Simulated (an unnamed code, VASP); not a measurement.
**One calculation of MoSeS, two programs**

Contents of INCAR:

```
PREC = Accurate ; ENCUT = 520
EDIFF = 1E-6 ; ISMEAR = 0
SIGMA = 0.04 ; LREAL = F
LASPH = T ; NELM = 100
ALGO = Normal ; ISIF = 2
LWAVE = F ; LCHARG = F
LDIPOL = T ; IDIPOL = 3
DIPOL = 0.5 0.5 0.617 ; GGA = PS
IVDW = 12 ; NBANDS = 20
```

File KPOINTS:

```
regular mesh
0
Gamma
  12 12 1
```

Contents of POSCAR:

```
MoSeS
1.0
    3.1461890182      0.0000000000      0.0000000000
   -1.5730945091      2.7246796149      0.0000000000
    0.0000000000      0.0000000000     24.5200000000
S Mo Se
1 1 1
Direct
    0.3333333333      0.6666666667      0.5521237191
    0.0000000000      0.0000000000      0.6147838728
    0.3333333333      0.6666666667      0.6847380909
```

Input for the unnamed code:

```yaml
crystal:
  lattice:
    - [3.1461890182, 0.0, 0.0]
    - [-1.5730945091, 2.7246796149, 0.0]
    - [0.0, 0.0, 24.52]
  atoms:
    - { symbol: S, position: [0.3333333333, 0.6666666667, 0.5521237191] }
    - { symbol: Mo, position: [0.0, 0.0, 0.6147838728] }
    - { symbol: Se, position: [0.3333333333, 0.6666666667, 0.6847380909] }
basis:
  ecutwfc: 420
kpoints:
  mp_grid: { grid: [12, 12, 1] }
hamiltonian:
  xc: pbesol
  dispersion: d3bj
scf:
  occupations: { method: gaussian, width: 0.04 }
  n_extra_bands: 7
  max_iter: 160
output:
  forces: true
  eigenvalues: true
  write_density: true
  write_potential: true
  elf: true
  volumetric_format: npy
efield:
  axis: 3
  dipole_correction: true
```

Alike in both runs: task single point; functional PBEsol; dispersion D3(BJ); k mesh 12 × 12 × 1; occupations gaussian, width 0.04 eV; no spin polarisation.

```csv
,VASP,unnamed code
version,VASP 6.6.1,unnamed code
potentials or method,"VASP PAW PBE potentials, release 64 (S, Mo_sv, Se)","scalar-relativistic, plane waves, PAW"
plane-wave cutoff (eV),520,420
valence electrons in the cell,26,36
```

```csv
,VASP,unnamed code,unnamed code less VASP
gap on the k mesh at the Fermi level (eV),1.68,1.68,-0.003
least direct gap on the mesh (eV),1.91,1.91,-0.003
rms of the force components (eV/Å),0.040,0.040,+0.0005
```

Atom by atom the forces differ by 0.022 eV/Å (rms over components). The two sets of potentials don't hold the same shells in valence. The unnamed code warned: «xc_potential_rough_in_thin_density».

Caveats: the PAW data sets were made with another functional, which shifts forces and pressure a little (VASP).

How long it took:

|  | unnamed code | VASP |
| --- | --- | --- |
| wall time | 5.2 s | not given |
| run on | 2 threads | 1 core |
| processor | Intel Xeon Platinum 8488C (Sapphire Rapids) | AMD EPYC 7R13 (Zen 3) |
| launch command | `dft run input.yaml --threads 2 --pin off --max-ram 5120MiB --backend cpu --events-out ev --progress --plain --runs-dir out` | `mpirun -np 1 vasp_std > vasp.out` |

Each run was timed once on a shared host, so it is rough. A time includes anything else that the run computed. The unnamed code was a development build. These times show the scale of the cost.
